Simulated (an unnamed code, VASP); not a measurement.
# AlNF: VASP beside the unnamed code

Contents of INCAR:

```
ALGO = Normal
DIPOL = 0.5 0.5 0.305
EDIFF = 1E-6
ENCUT = 520
GGA = PE
IDIPOL = 3
ISIF = 2
ISMEAR = 0
ISPIN = 2
IVDW = 12
LASPH = True
LCHARG = False
LDIPOL = True
LORBIT = 11
LREAL = False
LWAVE = False
MAGMOM = 0 0 1
NBANDS = 18
NELM = 150
PREC = Accurate
SIGMA = 0.05
```

File KPOINTS:

```
k-points
0
Gamma
  9 9 1
```

The input POSCAR:

```
AlNF
1.0
    3.1214342925      0.0000000000      0.0000000000
   -1.5607171463      2.7032413935      0.0000000000
    0.0000000000      0.0000000000     17.0000000000
Al N F
1 1 1
Direct
    0.3333333333      0.6666666667      0.2352941176
    0.6666666667      0.3333333333      0.2352941176
    0.8888888889      0.1111111111      0.4429411765
```

Input for the unnamed code:

```yaml
crystal:
  lattice:
    - [3.1214342925, 0.0, 0.0]
    - [-1.5607171463, 2.7032413935, 0.0]
    - [0.0, 0.0, 17.0]
  atoms:
    - { symbol: Al, position: [0.3333333333, 0.6666666667, 0.2352941176] }
    - { symbol: "N", position: [0.6666666667, 0.3333333333, 0.2352941176] }
    - { symbol: F, position: [0.8888888889, 0.1111111111, 0.4429411765], spin: 1.0 }
basis:
  ecutwfc: 420
kpoints:
  mp_grid: { grid: [9, 9, 1] }
hamiltonian:
  xc: pbe
  dispersion: d3bj
scf:
  occupations: { method: gaussian, width: 0.05 }
output:
  forces: true
  eigenvalues: true
  populations: true
magnetization:
  spin_polarized: true
efield:
  axis: 3
  dipole_correction: true
  ramp_width: 0.04
```

Alike in both runs: task single point; functional PBE; dispersion D3(BJ); k mesh 9 × 9 × 1; occupations gaussian, width 0.05 eV; collinear spin.

|  | VASP | unnamed code |
| --- | --- | --- |
| version | VASP 6.6.1 | unnamed code |
| potentials or method | VASP PAW PBE potentials, release 64 (Al, N, F) | scalar-relativistic, plane waves, PAW |
| plane-wave cutoff (eV) | 520 | 420 |
| valence electrons in the cell | 15 | 15 |

|  | VASP | unnamed code | unnamed code less VASP |
| --- | --- | --- | --- |
| gap on the k mesh at the Fermi level (eV) | none | none | - |
| rms of the force components (eV/Å) | 0.306 | 0.306 | +0.0005 |
| net moment per atom (μB) | 0.33 | 0.33 | 0.000 |
| size of the moment on the site where the two differ most (μB) | 0.77 | 0.87 | +0.108 |
| work function, face that differs most (eV) | 5.18 | 5.25 | +0.075 |

Site moments also hang on the region over which each program counts them. Atom by atom the forces differ by 0.000 eV/Å (rms over components). A gap of «none» marks a metal or a gap that the smearing closes. With one functional, cell and mesh, what is left measures potentials, basis and numerics.

Time and hardware:

|  | VASP | unnamed code |
| --- | --- | --- |
| wall time | not given | 21 s |
| run on | 1 core | 1 thread |
| processor | AMD EPYC 9R14 (Zen 4) | Arm Neoverse V1 |
| launch command | `mpirun -np 1 vasp_std > vasp.out` | `dft run input.yaml --threads 1 --pin off --max-ram 3072MiB --backend cpu --events-out ev --progress --plain --runs-dir out` |

Each time is that of a single run on a host shared with other jobs, which can slow it. A time includes anything else that the run computed. The unnamed code was a development build.
